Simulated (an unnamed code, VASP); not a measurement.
# Al (Al(100) film of 5 layers): VASP beside the unnamed code, part 3 of 3

Wanted: the spread between two codes on one cell, functional and k mesh. The cell is taken from a series of runs on this material, whose earlier steps may have relaxed, scaled, displaced or heated it; both programs get it as it stands.

VASP 6.6.1 and the unnamed code.

So far: The structure; the unnamed code: zone-centre phonons, PBE; VASP: zone-centre phonons, PBE.

## Step 3: VASP: zone-centre phonons, PBE (continued)

Level of this step: PBE; plane waves and PAW (Al) (VASP).

Numbers of over 12 decimals in the logs are rounded to 6 here.

Parts of OUTCAR (step 3):

```text
ion  position               nearest neighbor table
   1  0.000  0.000  0.134-   2 2.87   2 2.87   2 2.87   2 2.87
   2  0.500  0.500  0.186-   1 2.87   1 2.87   1 2.87   1 2.87   3 2.88   3 2.88   3 2.88   3 2.88

  LATTYP: Found a simple tetragonal cell.
 ALAT       =     2.7868658783
 C/A-ratio  =    14.3530407916

 Subroutine GETGRP returns: Found 16 space group operations
 (whereof  8 operations were pure point group operations)

The static configuration has the point symmetry C_4v.
 The point group associated with its full space group is D_4h.

 Found     15 irreducible k-points:

   k-points           NKPTS =     15   k-points in BZ     NKDIM =     15   number of bands    NBANDS=     13

   dimension x,y,z NGX =    20 NGY =   20 NGZ =  294
   dimension x,y,z NGXF=    40 NGYF=   40 NGZF=  588

   ENCUT  =  500.0 eV  36.75 Ry    6.06 a.u.   5.08  5.08 72.93*2*pi/ulx,y,z

   NELECT =      15.0000    total number of electrons

 k-points in reciprocal lattice and weights: Automatic mesh
   0.00000000  0.00000000  0.00000000       0.012
   0.11111111  0.00000000  0.00000000       0.049
   0.22222222  0.00000000  0.00000000       0.049
   0.33333333  0.00000000  0.00000000       0.049
   0.44444444  0.00000000  0.00000000       0.049
   0.11111111  0.11111111  0.00000000       0.049
   0.22222222  0.11111111  0.00000000       0.099
   0.33333333  0.11111111  0.00000000       0.099
   0.44444444  0.11111111  0.00000000       0.099
[...]
0.44444444  0.33333333  0.00000000       0.099
   0.44444444  0.44444444  0.00000000       0.049

 average (electrostatic) potential at core
       1 -81.4706       2 -81.6144       3 -81.6147       4 -81.6144       5 -81.4706

  Total       -0.5566078     -0.5566078      0.9670467      0.0000000      0.0000000      0.0000000
  in kB       -2.8705674     -2.8705674      4.9873045      0.0000000      0.0000000      0.0000000
  external PRESSURE =      -0.2512768 kB  Pullay stress =       0.0000000 kB

  energy-cutoff  :      500.00
  volume of cell :      310.66
      direct lattice vectors                 reciprocal lattice vectors
     2.786865878  0.000000000  0.000000000     0.358826023  0.000000000  0.000000000
     0.000000000  2.786865878  0.000000000     0.000000000  0.358826023  0.000000000
     0.000000000  0.000000000 39.999999632     0.000000000  0.000000000  0.025000000

 POSITION                                       TOTAL-FORCE (eV/Angst)
 -----------------------------------------------------------------------------------
      0.00000      0.00000      5.36197         0.000000      0.000000     -0.110866
      1.39343      1.39343      7.44392         0.000000      0.000000     -0.009452
      0.00000      0.00000      9.55000         0.000000     -0.000000     -0.000000
      1.39343      1.39343     11.65608         0.000000     -0.000000      0.009452
      0.00000      0.00000     13.73803         0.000000     -0.000000      0.110866
 -----------------------------------------------------------------------------------
    total drift:                               -0.000000     -0.000000     -0.000007

 Eigenvectors and eigenvalues of the dynamical matrix
 ----------------------------------------------------

   1 f  =    9.571409 THz    60.138935 2PiTHz  319.267830 cm-1    39.584148 meV
             X         Y         Z           dx          dy          dz
      0.000000  0.000000  5.361972    -0.000000   -0.000000   -0.169932
      1.393433  1.393433  7.443915     0.000000    0.000000    0.501438
      0.000000  0.000000  9.550000    -0.000000   -0.000000   -0.662847
      1.393433  1.393433 11.656085     0.000000    0.000000    0.501438
      0.000000  0.000000 13.738028    -0.000000   -0.000000   -0.169932

   2 f  =    8.598104 THz    54.023480 2PiTHz  286.801876 cm-1    35.558885 meV
             X         Y         Z           dx          dy          dz
      0.000000  0.000000  5.361972    -0.000000   -0.000000   -0.393716
      1.393433  1.393433  7.443915     0.000000    0.000000    0.587356
      0.000000  0.000000  9.550000    -0.000000   -0.000000   -0.000000
      1.393433  1.393433 11.656085     0.000000    0.000000   -0.587356
      0.000000  0.000000 13.738028    -0.000000   -0.000000    0.393716

   3 f  =    6.811421 THz    42.797420 2PiTHz  227.204545 cm-1    28.169761 meV
             X         Y         Z           dx          dy          dz
      0.000000  0.000000  5.361972     0.000000   -0.000000   -0.520732
      1.393433  1.393433  7.443915    -0.000000    0.000000    0.220390
      0.000000  0.000000  9.550000     0.000000   -0.000000    0.600443
      1.393433  1.393433 11.656085    -0.000000    0.000000    0.220390
      0.000000  0.000000 13.738028     0.000000   -0.000000   -0.520732

   4 f  =    5.202529 THz    32.688453 2PiTHz  173.537684 cm-1    21.515921 meV
             X         Y         Z           dx          dy          dz
      0.000000  0.000000  5.361972    -0.171458    0.183014   -0.000000
      1.393433  1.393433  7.443915     0.362396   -0.386820    0.000000
      0.000000  0.000000  9.550000    -0.382071    0.407821    0.000000
      1.393433  1.393433 11.656085     0.362396   -0.386820    0.000000
      0.000000  0.000000 13.738028    -0.171458    0.183014   -0.000000

   5 f  =    5.202529 THz    32.688453 2PiTHz  173.537684 cm-1    21.515921 meV
             X         Y         Z           dx          dy          dz
      0.000000  0.000000  5.361972    -0.183014   -0.171458    0.000000
      1.393433  1.393433  7.443915     0.386820    0.362396   -0.000000
      0.000000  0.000000  9.550000    -0.407821   -0.382071    0.000000
      1.393433  1.393433 11.656085     0.386820    0.362396   -0.000000
      0.000000  0.000000 13.738028    -0.183014   -0.171458   -0.000000

   6 f  =    4.630881 THz    29.096685 2PiTHz  154.469570 cm-1    19.151777 meV
             X         Y         Z           dx          dy          dz
      0.000000  0.000000  5.361972     0.236091   -0.315792   -0.000000
      1.393433  1.393433  7.443915    -0.351465    0.470116    0.000000
      0.000000  0.000000  9.550000     0.000000   -0.000000    0.000000
      1.393433  1.393433 11.656085     0.351465   -0.470116   -0.000000
      0.000000  0.000000 13.738028    -0.236091    0.315792   -0.000000

   7 f  =    4.630881 THz    29.096685 2PiTHz  154.469570 cm-1    19.151777 meV
             X         Y         Z           dx          dy          dz
      0.000000  0.000000  5.361972    -0.315792   -0.236091   -0.000000
      1.393433  1.393433  7.443915     0.470116    0.351465   -0.000000
      0.000000  0.000000  9.550000     0.000000    0.000000   -0.000000
      1.393433  1.393433 11.656085    -0.470116   -0.351465    0.000000
      0.000000  0.000000 13.738028     0.315792    0.236091    0.000000

   8 f  =    3.264231 THz    20.509769 2PiTHz  108.883029 cm-1    13.499769 meV
             X         Y         Z           dx          dy          dz
      0.000000  0.000000  5.361972    -0.413638    0.256766   -0.000000
      1.393433  1.393433  7.443915     0.117145   -0.072718   -0.000000
      0.000000  0.000000  9.550000     0.593473   -0.368398   -0.000000
      1.393433  1.393433 11.656085     0.117145   -0.072718   -0.000000
      0.000000  0.000000 13.738028    -0.413638    0.256766    0.000000

   9 f  =    3.264231 THz    20.509769 2PiTHz  108.883029 cm-1    13.499769 meV
             X         Y         Z           dx          dy          dz
      0.000000  0.000000  5.361972     0.256766    0.413638   -0.000000
      1.393433  1.393433  7.443915    -0.072718   -0.117145   -0.000000
      0.000000  0.000000  9.550000    -0.368398   -0.593473   -0.000000
      1.393433  1.393433 11.656085    -0.072718   -0.117145    0.000000
      0.000000  0.000000 13.738028     0.256766    0.413638    0.000000

  10 f  =    2.650696 THz    16.654816 2PiTHz   88.417713 cm-1    10.962394 meV
             X         Y         Z           dx          dy          dz
      0.000000  0.000000  5.361972    -0.000000   -0.000000   -0.587356
      1.393433  1.393433  7.443915    -0.000000   -0.000000   -0.393716
      0.000000  0.000000  9.550000     0.000000    0.000000   -0.000000
      1.393433  1.393433 11.656085     0.000000    0.000000    0.393716
      0.000000  0.000000 13.738028    -0.000000    0.000000    0.587356

  11 f  =    1.511726 THz     9.498457 2PiTHz   50.425767 cm-1     6.251995 meV
             X         Y         Z           dx          dy          dz
      0.000000  0.000000  5.361972     0.586815    0.013580    0.000000
      1.393433  1.393433  7.443915     0.394183    0.009122    0.000000
      0.000000  0.000000  9.550000     0.000000    0.000000    0.000000
      1.393433  1.393433 11.656085    -0.394183   -0.009122    0.000000
      0.000000  0.000000 13.738028    -0.586815   -0.013580    0.000000

  12 f  =    1.511726 THz     9.498457 2PiTHz   50.425767 cm-1     6.251995 meV
             X         Y         Z           dx          dy          dz
      0.000000  0.000000  5.361972    -0.013580    0.586815    0.000000
      1.393433  1.393433  7.443915    -0.009122    0.394183    0.000000
      0.000000  0.000000  9.550000    -0.000000    0.000000    0.000000
      1.393433  1.393433 11.656085     0.009122   -0.394183    0.000000
      0.000000  0.000000 13.738028     0.013580   -0.586815    0.000000

  13 f/i=    0.001019 THz     0.006399 2PiTHz    0.033974 cm-1     0.004212 meV
             X         Y         Z           dx          dy          dz
      0.000000  0.000000  5.361972     0.000000    0.000000   -0.447170
      1.393433  1.393433  7.443915     0.000000    0.000000   -0.447200
      0.000000  0.000000  9.550000     0.000000    0.000000   -0.447327
      1.393433  1.393433 11.656085     0.000000    0.000000   -0.447200
      0.000000  0.000000 13.738028     0.000000    0.000000   -0.447170

  14 f/i=    0.001067 THz     0.006706 2PiTHz    0.035600 cm-1     0.004414 meV
             X         Y         Z           dx          dy          dz
      0.000000  0.000000  5.361972    -0.186948   -0.406366   -0.000000
      1.393433  1.393433  7.443915    -0.186923   -0.406311   -0.000000
      0.000000  0.000000  9.550000    -0.186805   -0.406055   -0.000000
      1.393433  1.393433 11.656085    -0.186923   -0.406311   -0.000000
      0.000000  0.000000 13.738028    -0.186948   -0.406366   -0.000000

  15 f/i=    0.001067 THz     0.006706 2PiTHz    0.035600 cm-1     0.004414 meV
             X         Y         Z           dx          dy          dz
      0.000000  0.000000  5.361972     0.406366   -0.186948   -0.000000
      1.393433  1.393433  7.443915     0.406311   -0.186923   -0.000000
      0.000000  0.000000  9.550000     0.406055   -0.186805   -0.000000
      1.393433  1.393433 11.656085     0.406311   -0.186923   -0.000000
      0.000000  0.000000 13.738028     0.406366   -0.186948   -0.000000

 ELASTIC MODULI CONTR FROM IONIC RELAXATION (kBar)
 Direction    XX          YY          ZZ          XY          YZ          ZX
 --------------------------------------------------------------------------------
 XX         -50.1957    -50.1957    -93.5182      0.0000      0.0000      0.0000
 YY         -50.1957    -50.1957    -93.5182      0.0000      0.0000      0.0000
 ZZ         -93.5182    -93.5182   -190.5684      0.0000      0.0000      0.0000
 XY           0.0000      0.0000      0.0000      0.0000      0.0000      0.0000
 YZ           0.0000      0.0000      0.0000      0.0000    -37.1153     -0.0000
 ZX           0.0000      0.0000      0.0000      0.0000     -0.0000    -68.2566
 --------------------------------------------------------------------------------
```

## Step 4: Comparison

Known differences besides the potentials themselves: the unnamed code cuts the interaction across the vacuum, VASP repeats the sheet without a dipole correction; VASP's run holds the zone centre alone; the cutoff is 420 eV in the unnamed code and 500 eV in VASP. Total energies have different zeros and are not compared.

Compared:

```
                  quantity  unnamed  VASP  difference
optical mode 1 to 2 (cm⁻¹)    50.5   50.4     +0.23 %
     optical mode 3 (cm⁻¹)    88.4   88.4     +0.00 %
optical mode 4 to 5 (cm⁻¹)   108.9  108.9     -0.01 %
optical mode 6 to 7 (cm⁻¹)   154.4  154.5     -0.05 %
optical mode 8 to 9 (cm⁻¹)   173.6  173.5     +0.05 %
    optical mode 10 (cm⁻¹)   227.3  227.2     +0.05 %
    optical mode 11 (cm⁻¹)   287.0  286.8     +0.06 %
    optical mode 12 (cm⁻¹)   319.3  319.3     +0.02 %
```

Modes are paired by rising frequency, not by their patterns, so a pair may set unlike modes beside each other; they are those without the splitting of longitudinal modes. Where the cell holds vacuum, a pressure given here is an average over it and none of the material.

## Step 5: Outcome

* r.m.s. difference of the optical zone-centre modes, each program's sorted by frequency (zone-centre phonons, PBE): 0.087 cm⁻¹

What this shows: The r.m.s. difference of the optical zone-centre modes, each program's sorted by frequency is 0.087 cm⁻¹ (zone-centre phonons, PBE). How closely two codes agree says nothing of how well the functional describes the real material.

Measured cost of the runs behind these results (PBE, Al, 5 atoms, k-mesh 9×9×1), on shared hosts:

| program | run | cutoff | q-mesh | hardware | wall time |
| --- | --- | --- | --- | --- | --- |
| VASP | DFPT phonons | 500 eV | – | 2 MPI ranks of Intel Xeon Platinum 8375C at 2.90GHz (Ice Lake) | not given |
| unnamed code | DFPT phonons and electron-phonon coupling | 420 eV | 3×3×1 | 4 threads of Arm Neoverse V1 | 4.6 min |

[Lines on the potential files, build, host, timing and source positions are cut from VASP's logs without a mark.]

[Logs are printed without paths, hosts, clocks, repeated set-up lines and the standing remarks that a program may print on its own settings, such as how far it seeks lower states.]

[Hosts, paths, dates, database ids (printed as entryN), source tags and the programs' standing remarks are cut or masked in the printed files.]

[VASP runs that did not converge can be left out without a line of their own.]
